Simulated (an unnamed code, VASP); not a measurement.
# Sn3GeO4: VASP beside the unnamed code

```xyz
8
Lattice="3.8106 0.0000 0.0000 0.0000 3.8106 0.0000 0.0000 0.0000 9.8979" Properties=species:S:1:pos:R:3 pbc="T T T"
Sn    1.9053    1.9053    1.2303
Sn    1.9053    1.9053    6.0300
Sn    0.0000    0.0000    8.7670
Ge    0.0000    0.0000    3.8781
O     0.0000    1.9053    0.0447
O     0.0000    1.9053    4.8494
O     1.9053    0.0000    0.0447
O     1.9053    0.0000    4.8494
```

Alike in both runs: functional PBE; k mesh 8 × 8 × 4; occupations gaussian, width 0.02 eV; no spin polarisation.

The unnamed code relaxed the structure, and its values are those at the end. VASP's run is a single point on that final structure, the one shown.

```csv
,VASP,unnamed code
version,VASP 6.6.1,unnamed code
potentials or method,"VASP PAW PBE potentials, release 64 (Sn_d, Ge_d, O)","scalar-relativistic, plane waves, PAW"
plane-wave cutoff (eV),520,420
valence electrons in the cell,80,80
```

|  | VASP | unnamed code | unnamed code less VASP |
| --- | --- | --- | --- |
| gap on the k mesh at the Fermi level (eV) | 0.80 | 0.80 | -0.002 |
| least direct gap on the mesh (eV) | 1.63 | 1.67 | +0.037 |
| pressure (GPa) | 0.2 | 0.0 | -0.18 |
| rms of the force components (eV/Å) | 0.031 | 0.000 | -0.0304 |

Caveats: spin-orbit coupling is left out, which moves the levels of the heavy elements. A hybrid or GW would open this gap; PBE tends to underestimate it. A k mesh can miss the band edges.

Time and hardware:

|  | VASP | unnamed code |
| --- | --- | --- |
| wall time | not given | 176 s |
| run on | 1 core | 1 thread |
| processor | Intel Xeon Platinum 8488C (Sapphire Rapids) | Arm Neoverse V2 |
| launch command | `mpirun -np 1 vasp_std > vasp.out` | `dft run input.yaml --threads 1 --pin off --max-ram 2560MiB --backend cpu --events-out ev --progress --plain --runs-dir out` |

Each run was timed once on a host shared with other jobs, which can slow it. The unnamed code's time covers its whole relaxation, of 5 steps. The unnamed code was a development build. These times show the scale of the cost.
